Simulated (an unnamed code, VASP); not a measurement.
# GaSb in two plane-wave programs

Aim: how closely do two programs agree when they are given the same cell, functional and k mesh? The cell is generated by rule, not measured, and may not be a known phase. The cell is taken from a series of runs on this material, whose earlier steps may have relaxed, scaled, displaced or heated it; both programs get it as it stands.

Method: plane waves, with VASP 6.6.1 beside it; LDA, in the unnamed code.

The structure was built from a prototype and need not be the compound's stable phase.

### 1. Set-up

Symmetry: Fm-3m, No. 225, cubic system. The conventional cell has a = 5.646 Å, b = 5.646 Å, c = 5.646 Å, α = 90.00°, β = 90.00°, γ = 90.00°. Ga has 6 Sb at 2.82 Å nearest. Sb has 6 Ga at 2.82 Å nearest. Farther neighbours are not listed.

### 2. The unnamed code: relaxation of cell and atoms, LDA

The unnamed code runs on its default PAW (the set named soft_2) files.

The relaxed volume is the usual yardstick between codes: in a stiff, nearly cubic crystal its relative difference is about their pressure difference at one cell divided by the bulk modulus.

The input, input.yaml:

```yaml
crystal:
  lattice:
    - [0.0, 2.8229614373, 2.8229614373]
    - [2.8229614373, 0.0, 2.8229614373]
    - [2.8229614373, 2.8229614373, 0.0]
  atoms:
    - { symbol: Ga, position: [0.0, 0.0, 0.0] }
    - { symbol: Sb, position: [0.5, 0.5, 0.5] }
kpoints:
  mp_grid: { grid: [12, 12, 12] }
hamiltonian:
  xc: lda
scf:
  occupations: { method: methfessel_paxton, width: 0.15 }
output:
  forces: true
  stress: true
  eigenvalues: true
relax:
  adjacent_minimum: "off"
  f_tol: 0.001
  max_steps: 60
  cell: { stress_tol: 0.01 }
```

On the command line:

```bash
> dft run input.yaml --threads 4 --pin off --max-ram 7168MiB --backend cpu --events-out ev --progress --plain --runs-dir out
```

Numbers of over 12 decimals in the logs are rounded to 6 here.

Log:

```text
Engine: dft, x86_64-unknown-linux-gnu
Pseudopotentials: kind: paw
Pseudopotential: Ga, paw, valence charge 13, recommended cutoff 420 eV (normal), Ga.paw
Pseudopotential: Sb, paw, valence charge 15, recommended cutoff 420 eV (normal), Sb.paw
Functional definition: SPW92
  exchange = slater_x
  correlation = pw_c
Crystal: 2 atoms, lattice volume = 44.993 Å³
Basis set: ecut = 420 eV, 893 PW (Γ)
Bands: 18, of which v1, the nominal top of the filled ones, is band 14 counted from 1 (13 counted from 0)
Symmetry: 48 space group operations
Space group: Fm-3m (ITA 225), of the structure as read, at distance tolerance 3.6e-5 Å
k-points: 72 of 1728
Non-local potential: Ga, projectors of the file, l = 0: 2, l = 1: 2, l = 2: 3, l = 3: 1
Non-local potential: Sb, projectors of the file, l = 0: 2, l = 1: 2, l = 2: 2, l = 3: 2
PAW form: soft (Blöchl's): semilocal exchange-correlation on the pseudo side does not see the compensation charge
PAW frozen core: Ga, regenerated for the run's functional, and the local potential with it (the file was generated under x = pbe(κ = 0.804, μ = 0.219515), c = pbe(β = 0.066725))
PAW frozen core: Sb, regenerated for the run's functional, and the local potential with it (the file was generated under x = pbe(κ = 0.804, μ = 0.219515), c = pbe(β = 0.066725))
PAW one-centre angular grid: Ga, 590 points (default); XC on 64 Gauss nodes
PAW one-centre angular grid: Sb, 590 points (default); XC on 64 Gauss nodes
Initial density: superposition of atomic densities (neutral atoms: chi_scale 0, normalization atom), corrected by the library's trained network
Initial wavefunctions: pseudopotential atomic-orbital guess
Functional: x = slater, c = lda
SCF iter   1: F=—  HF=-10042.746283 eV  |F-HF|=—  |Δ(HF+E_count)|=         —  Δρ=6.81e-3  dr2=7.24e-3  ethr=1.77e-3  ⟨swp⟩=5.2  Hψ=6171  notcnv=0
preconditioner: auto → Kerker (q_TF=auto, 2.521 Å⁻¹)  [metal: Δε(μ)=0.012 eV  Ē_g=21.418 eV  σ=0.150 eV  W_gap=0.07  n_scr=14 (ndim 8)  ℏωp=29.3 eV  f_vac=0.000  D(μ)=1.22/eV (n_scr^D=8)]
SCF iter   2: F=—  HF=-10042.742849 eV  |F-HF|=—  |Δ(HF+E_count)|=   3.43e-3  S|Δr|=    0.00e0  Δρ=3.53e-3  dr2=2.19e-3  ethr=2.59e-5  ⟨swp⟩=2.0  Hψ=2255  notcnv=0
SCF iter   3: F=—  HF=-10042.742375 eV  |F-HF|=—  |Δ(HF+E_count)|=   4.74e-4  S|Δr|=    0.00e0  Δρ=8.57e-4  dr2=1.26e-4  ethr=7.82e-6  ⟨swp⟩=2.0  Hψ=2242  notcnv=0
SCF iter   4: F=—  HF=-10042.742226 eV  |F-HF|=—  |Δ(HF+E_count)|=   1.50e-4  S|Δr|=    0.00e0  Δρ=2.37e-4  dr2=2.23e-5  ethr=4.49e-7  ⟨swp⟩=2.0  Hψ=1927  notcnv=0
SCF iter   5: F=—  HF=-10042.742222 eV  |F-HF|=—  |Δ(HF+E_count)|=   4.02e-6  S|Δr|=    0.00e0  Δρ=1.21e-4  dr2=3.08e-6  ethr=7.98e-8  ⟨swp⟩=2.0  Hψ=2296  notcnv=0
SCF iter   6: F=—  HF=-10042.742220 eV  |F-HF|=—  |Δ(HF+E_count)|=   1.27e-6  S|Δr|=    0.00e0  Δρ=2.22e-5  dr2=2.11e-7  ethr=1.10e-8  ⟨swp⟩=2.0  Hψ=2293  notcnv=0
SCF iter   7: F=-10042.742220 eV  HF=-10042.742220 eV  |F-HF|=2.17e-8  |Δ(HF+E_count)|=   7.29e-8  S|Δr|=    0.00e0  Δρ=6.41e-6  dr2=1.85e-8  ethr=3.57e-10  ⟨swp⟩=5.5  Hψ=5473  notcnv=0
SCF 1 converged in 7 iterations: F = -10042.742220 eV  dr2 = 1.85e-8
  greatest PAW one-centre occupation: 0.998 electrons in one spin orbital (limit 2), on the Sb atom at site 1 (counted from 0), in its partial waves of l = 2
relax step   1: F+E_penalty+E_count = -10042.74222032 eV  Δ(F+E_penalty+E_count) = +0.000e0 eV  max|allowed force component| = 3.274e-29 eV/Å  Δτ_max = 0.0000 Å  P = -0.027 GPa  Ω = 44.993 Å³  (7 SCF iters, dr2 threshold 1.00e-7 eV, accepted)
[...]
relax step   2: F+E_penalty+E_count = -10042.74222811 eV  Δ(F+E_penalty+E_count) = -7.791e-6 eV  max|allowed force component| = 1.946e-29 eV/Å  Δτ_max = 0.0000 Å  P = +0.022 GPa  Ω = 44.961 Å³  energy of the carried Pulay correction = +7.251e-6 eV  (4 SCF iters, dr2 threshold 1.86e-9 eV, accepted)
[...]
relax step   3: F+E_penalty+E_count = -10042.74222586 eV  Δ(F+E_penalty+E_count) = +2.256e-6 eV  max|allowed force component| = 1.315e-29 eV/Å  Δτ_max = 0.0000 Å  P = -0.000 GPa  Ω = 44.975 Å³  energy of the carried Pulay correction = +4.014e-6 eV  (3 SCF iters, dr2 threshold 1.21e-9 eV, accepted)
[...]
relax step   4: F+E_penalty+E_count = -10042.74222394 eV  Δ(F+E_penalty+E_count) = +1.920e-6 eV  max|allowed force component| = 2.810e-29 eV/Å  Δτ_max = 0.0000 Å  P = +0.000 GPa  Ω = 44.975 Å³  stress off target by 1.92e-5 GPa  SCF on the basis re-selected at this cell (its energy is not comparable with the rows above)  (6 SCF iters)
basis re-selected at this cell: Δ(F+E_penalty+E_count) = +1.920e-6 eV, ΔP = +0.000 GPa vs the last step (what re-selecting the basis moved, of the pressure what is left beyond the Pulay correction that the steps carried, after the strain that the cell walked since its last selection, with what the two solves' SCF thresholds leave and, on support functions, any second-order correction that the steps lacked; it is no m [...]
SCF converged after 6 iterations
Stability not checked: this state was not tested for a lower state beside it, because cold or Methfessel-Paxton smearing, or corrected tetrahedra, fill the levels in a way that the test cannot read (fill_not_monotonic; see scf.lower_state_search)
Free energy (F): -10042.742224 eV
Harris-Foulkes:  -10042.742224 eV  (|F-HF|=3.64e-12)
Internal energy: -10042.742324 eV  (E = F + TS)
E sigma→0 (E₀):  -10042.742249 eV
Entropy (-TS):   0.000100 eV (0.050 meV/atom)
Fermi energy:    10.525135 eV
--- Per-component energies (eV) ---
  E_band       = -183.162888
  E_kinetic    = 325.588631
  E_local      = -3304.749876  (includes V_loc(G=0)·N_el)
  E_nonlocal   = 791.610356
  E_hartree    = 1533.941801
  E_xc         = -207.862135
  E_vxc        = -157.356459  (∫ρ·V_xc dr)
  E_paw        = -6337.606850  (= ΣΔE_a)
  E_vpaw       = -906.139017  (= ΣTr[D̂ρ^β])
  E_aug_tail   = -0.000132  (compensation charges beyond the density's cutoff)
  E_ewald      = -2845.951421
  E_core_change = 2.287303  (= ΣΔE_core)
  E_smearing   = 0.000100  (= −TS)
  E_closure    = 0.000000  (closes the sum)
  Σ components = -10042.742224   (vs F -10042.742224, Δ=0.00e0)
--- Forces (eV/Å), atoms counted from 1 ---
  atom   1  Ga     0.00000000    -0.00000000    -0.00000000
  atom   2  Sb     0.00000000    -0.00000000     0.00000000
  max |Σ_I F_I| component: 5.74e-29 eV/Å
--- Stress (GPa, compression-positive) ---
        0.000019      -0.000000      -0.000000
       -0.000000       0.000019      -0.000000
       -0.000000      -0.000000       0.000019
  P = ⅓ Tr σ = 0.0000 GPa (0.000 kbar)
--- Band table (eV; the first three rows and the last of 72) ---
  k-point 0: bands = [... 10 lower, -1.8845, 10.6481, 10.6481, 10.6481, 10.7237, 16.9073, 16.9073, 16.9073]
  k-point 1: bands = [... 10 lower, -1.7910, 9.1720, 10.6439, 10.6439, 11.9373, 16.3647, 16.3647, 16.5098]
  k-point 2: bands = [... 10 lower, -1.5119, 7.5721, 10.6467, 10.6467, 12.7097, 15.3645, 15.3645, 15.8240]
  k-point 71: bands = [... 10 lower, 1.7801, 4.4441, 6.1523, 6.1523, 12.8279, 13.9313, 17.4043, 17.4043]
--- Relaxed structure (3 steps of the walk, 3 accepted, 1 SCFs on fresh bases) ---
  F+E_penalty+E_count = -10042.74222394 eV   max|allowed force component| = 2.810e-29 eV/Å   (the final SCF, on the basis selected at the relaxed cell)
  cell:  # Å, volume = 44.9753 Å³
    - [0, 2.822591, 2.822591]
    - [2.822591, 0, 2.822591]
    - [2.822591, 2.822591, 0]
  atoms:
    - { symbol: Ga, position: [0, 0, 0] }
    - { symbol: Sb, position: [0.5, 0.5, 0.5] }
```

It took 1.6 s on 4 threads of AMD EPYC 9R45 (Zen 5), shared host; peak memory 0.45 GiB.

### 3. VASP: relaxation of cell and atoms, LDA

The same cell, functional (in two slightly different forms), mesh and smearing now go to VASP, with its own data sets.

Lines of VASP's logs that name or quote its potential files are left out.

The input, INCAR:

```
SYSTEM = GaSb
PREC = Accurate
ENCUT = 500
EDIFF = 1E-07
NELM = 120
ISMEAR = 1
SIGMA = 0.15
LREAL = .FALSE.
ALGO = Normal
GGA = CA
NBANDS = 15
LORBIT = 11
LWAVE = .FALSE.
LCHARG = .FALSE.
ISIF = 3
IBRION = 2
NSW = 80
EDIFFG = -0.005
LASPH = .TRUE.
GGA_COMPAT = .FALSE.
NELMIN = 4
KPAR = 2
```

The input, POSCAR:

```
GaSb
1.0
    0.0000000000      2.8229610000      2.8229610000
    2.8229610000      0.0000000000      2.8229610000
    2.8229610000      2.8229610000      0.0000000000
Ga Sb
1 1
Direct
    0.0000000000      0.0000000000      0.0000000000
    0.5000000000      0.5000000000      0.5000000000
```

The input, KPOINTS:

```
Automatic mesh
0
Gamma
12 12 12
0 0 0
```

Potentials, in the order of the species: Ga_d and Sb (LDA family, release 64).

On the command line:

```bash
> mpirun -np 2 vasp_std
```

Log:

```text
[banner, memory and clock lines left out]
running    2 mpi-ranks, on    1 nodes
 distrk:  each k-point on    1 cores,    2 groups
 distr:  one band on    1 cores,    1 groups

 POSCAR found type information on POSCAR GaSb
 POSCAR found :  2 types and       2 ions
 LDA part: xc-table for (Slater(with rela. corr.)+CA(PZ))
 , standard interpolation
 POSCAR, INCAR and KPOINTS ok, starting setup
 FFT: planning ... GRIDC
 FFT: planning ... GRID_SOFT
 FFT: planning ... GRID
 WAVECAR not read
 entering main loop
       N       E                     dE             d eps       ncg     rms          rms(c)
DAV:   1     0.767071740258E+02    0.76707E+02   -0.84311E+03  2224   0.157E+03
DAV:   2    -0.268977369301E+01   -0.79397E+02   -0.76680E+02  2566   0.309E+02
DAV:   3    -0.831162240543E+01   -0.56218E+01   -0.55939E+01  2650   0.653E+01
DAV:   4    -0.840218302211E+01   -0.90561E-01   -0.90525E-01  2618   0.913E+00
DAV:   5    -0.840422640525E+01   -0.20434E-02   -0.20432E-02  2705   0.125E+00    0.279E+00
DAV:   6    -0.837456687298E+01    0.29660E-01   -0.54578E-02  2832   0.436E+00    0.156E+00
DAV:   7    -0.836765817792E+01    0.69087E-02   -0.85272E-03  3399   0.123E+00    0.339E-01
DAV:   8    -0.836700710120E+01    0.65108E-03   -0.13456E-03  2833   0.570E-01    0.396E-02
DAV:   9    -0.836701286413E+01   -0.57629E-05   -0.67862E-05  2813   0.112E-01    0.125E-02
DAV:  10    -0.836701236208E+01    0.50206E-06   -0.82065E-06  2841   0.436E-02    0.237E-03
DAV:  11    -0.836701240596E+01   -0.43888E-07   -0.44868E-07  2667   0.562E-03
   1 F= -.83670124E+01 E0= -.83670418E+01  d E =-.836701E+01
 curvature:   0.00 expect dE= 0.000E+00 dE for cont linesearch  0.000E+00
 trial: gam= 0.00000 g(F)=  0.107E-61 g(S)=  0.172E-03 ort = 0.000E+00 (trialstep = 0.100E+01)
 search vector abs. value=  0.172E-03
 bond charge predicted
       N       E                     dE             d eps       ncg     rms          rms(c)
DAV:   1    -0.836900560766E+01   -0.19932E-02   -0.25208E-02  2748   0.261E+00    0.251E-01
DAV:   2    -0.836750043681E+01    0.15052E-02   -0.27354E-03  2748   0.960E-01    0.114E-01
DAV:   3    -0.836712638169E+01    0.37406E-03   -0.36270E-04  2888   0.308E-01    0.266E-02
DAV:   4    -0.836708548432E+01    0.40897E-04   -0.34698E-05  2889   0.743E-02    0.805E-03
DAV:   5    -0.836708185509E+01    0.36292E-05   -0.21317E-06  2739   0.183E-02    0.249E-03
DAV:   6    -0.836708169795E+01    0.15714E-06   -0.36882E-07  2230   0.979E-03    0.452E-04
DAV:   7    -0.836708169487E+01    0.30782E-08   -0.20269E-08  1584   0.224E-03
   2 F= -.83670817E+01 E0= -.83671040E+01  d E =-.692889E-04
 trial-energy change:   -0.000069  1 .order   -0.000060   -0.000172    0.000053
 step:   0.8060(harm=  0.7655)  dis= 0.00000  next Energy=    -8.367087 (dE=-0.743E-04)
 bond charge predicted
       N       E                     dE             d eps       ncg     rms          rms(c)
DAV:   1    -0.836715976624E+01   -0.78068E-04   -0.94441E-04  2734   0.503E-01    0.487E-02
DAV:   2    -0.836710301504E+01    0.56751E-04   -0.10398E-04  2755   0.189E-01    0.221E-02
DAV:   3    -0.836708901877E+01    0.13996E-04   -0.13357E-05  2846   0.590E-02    0.523E-03
DAV:   4    -0.836708747584E+01    0.15429E-05   -0.12866E-06  2946   0.141E-02    0.157E-03
DAV:   5    -0.836708734051E+01    0.13532E-06   -0.74725E-08  1486   0.355E-03    0.451E-04
DAV:   6    -0.836708733415E+01    0.63610E-08   -0.13841E-08  1360   0.181E-03
   3 F= -.83670873E+01 E0= -.83671110E+01  d E =-.749282E-04
 curvature:  -0.37 expect dE=-0.197E-06 dE for cont linesearch -0.197E-06
 trial: gam= 0.00000 g(F)=  0.121E-60 g(S)=  0.530E-06 ort =-0.954E-05 (trialstep = 0.961E+00)
 search vector abs. value=  0.530E-06
 reached required accuracy - stopping structural energy minimisation
```

Hardware: 2 MPI ranks of Intel Xeon Platinum 8259CL at 2.50GHz (Skylake/Cascade Lake), shared host.

From OUTCAR (step 3):

```text
ion  position               nearest neighbor table
   1  0.000  0.000  0.000-   2 2.82   2 2.82   2 2.82   2 2.82   2 2.82   2 2.82
   2  0.500  0.500  0.500-   1 2.82   1 2.82   1 2.82   1 2.82   1 2.82   1 2.82

  LATTYP: Found a face centered cubic cell.
 ALAT       =     5.6459220000

 Subroutine GETGRP returns: Found 48 space group operations
 (whereof 48 operations were pure point group operations)

The static configuration has the point symmetry O_h .

 Found     72 irreducible k-points:

   k-points           NKPTS =     72   k-points in BZ     NKDIM =     72   number of bands    NBANDS=     15

   dimension x,y,z NGX =    30 NGY =   30 NGZ =   30
   dimension x,y,z NGXF=    60 NGYF=   60 NGZF=   60

   ENCUT  =  500.0 eV  36.75 Ry    6.06 a.u.   7.28  7.28  7.28*2*pi/ulx,y,z

   NELECT =      18.0000    total number of electrons

 k-points in reciprocal lattice and weights: Automatic mesh
   0.00000000  0.00000000  0.00000000       0.001
   0.08333333  0.00000000  0.00000000       0.005
   0.16666667  0.00000000  0.00000000       0.005
   0.25000000  0.00000000  0.00000000       0.005
   0.33333333  0.00000000  0.00000000       0.005
   0.41666667  0.00000000  0.00000000       0.005
   0.50000000  0.00000000  0.00000000       0.002
   0.08333333  0.08333333  0.00000000       0.003
   0.16666667  0.08333333  0.00000000       0.014
[...]
-0.33333333  0.50000000  0.16666667       0.007
  -0.25000000  0.50000000  0.25000000       0.003

 average (electrostatic) potential at core
       1 -64.4261       2 -86.4415

 E-fermi :   7.0312

 k-point     1 :       0.0000    0.0000    0.0000
  band No.  band energies     occupation
    ...
      2      -7.9934      2.00000
      3      -7.9693      2.00000
      4      -7.9693      2.00000
      5      -7.9693      2.00000
      6      -5.3371      2.00000
      7       7.1534      0.01270
      8       7.1534      0.01270
      9       7.1534      0.01270
     10       7.2638     -0.05069
     11      13.3817      0.00000
    ...

 k-point     2 :       0.0833    0.0000    0.0000
  band No.  band energies     occupation
    ...
      3      -7.9695      2.00000
      4      -7.9684      2.00000
      5      -7.9684      2.00000
      6      -5.2436      2.00000
      7       5.6950      2.00000
      8       7.1492      0.02712
      9       7.1492      0.02712
     10       8.4588     -0.00000
     11      12.8336      0.00000
     12      12.8336      0.00000
    ...

 k-point     3 :       0.1667    0.0000    0.0000
  band No.  band energies     occupation
    ...
      3      -7.9701      2.00000
      4      -7.9654      2.00000
      5      -7.9654      2.00000
      6      -4.9648      2.00000
      7       4.0960      2.00000
      8       7.1517      0.01821
      9       7.1517      0.01821
     10       9.2259     -0.00000
     11      11.8297      0.00000
     12      11.8297      0.00000
    ...

  Total       -0.0027069     -0.0027069     -0.0027069     -0.0000000     -0.0000000      0.0000000
  in kB       -0.0961192     -0.0961192     -0.0961192     -0.0000000     -0.0000000      0.0000000
  external PRESSURE =      -0.0961192 kB  Pullay stress =       0.0000000 kB

  energy-cutoff  :      500.00
  volume of cell :       45.12
      direct lattice vectors                 reciprocal lattice vectors
    -0.000000000  2.825635347  2.825635347    -0.176951354  0.176951354  0.176951354
     2.825635347  0.000000000  2.825635347     0.176951354 -0.176951354  0.176951354
     2.825635347  2.825635347  0.000000000     0.176951354  0.176951354 -0.176951354

 POSITION                                       TOTAL-FORCE (eV/Angst)
 -----------------------------------------------------------------------------------
     -0.00000      0.00000      0.00000         0.000000      0.000000     -0.000000
      2.82564      2.82564      2.82564        -0.000000      0.000000      0.000000
 -----------------------------------------------------------------------------------
    total drift:                               -0.000000      0.000000      0.000000

  FREE ENERGIE OF THE ION-ELECTRON SYSTEM (eV)
  ---------------------------------------------------
  free  energy   TOTEN  =        -8.3670873342 eV

  energy  without entropy=       -8.3671582417  energy(sigma->0) =       -8.36711097

 reached required accuracy - stopping structural energy minimisation

 total charge
# of ion       s       p       d       tot
------------------------------------------
    1        0.981   0.666   9.966  11.613
    2        1.192   1.225   0.042   2.459
--------------------------------------------------
tot          2.173   1.891  10.009  14.072

[... 3 further parts left out ...]
```

### 4. Differences

Known differences besides the potentials themselves: the two LDA forms differ slightly; the data sets hold 28 valence electrons in the unnamed code (on its default PAW (the set named soft_2) files) and 18 in VASP; the cutoff is 420 eV in the unnamed code and 500 eV in VASP; VASP's log shows a relativistic correction to its local exchange, the unnamed code's none; the unnamed code adds a Pulay correction to the stress that steers its cell, VASP none. Total energies have different zeros and are not compared.

Compared:

```csv
quantity,unnamed code,VASP,difference
volume (Å³),44.98,45.12,-0.32 %
"edge a after relaxation, in the typed setting (Å)",3.992,3.996,-0.11 %
```

(Part 1 of 2 ends here.)

[Lines on the potential files, build, host, timing and source positions are cut from VASP's logs without a mark.]

[Logs are printed without paths, hosts, clocks, repeated set-up lines and the standing remarks that a program may print on its own settings, such as how far it seeks lower states.]

[Hosts, paths, dates, database ids (printed as entryN), source tags and the programs' standing remarks are cut or masked in the printed files.]

[VASP runs that did not converge can be left out without a line of their own.]
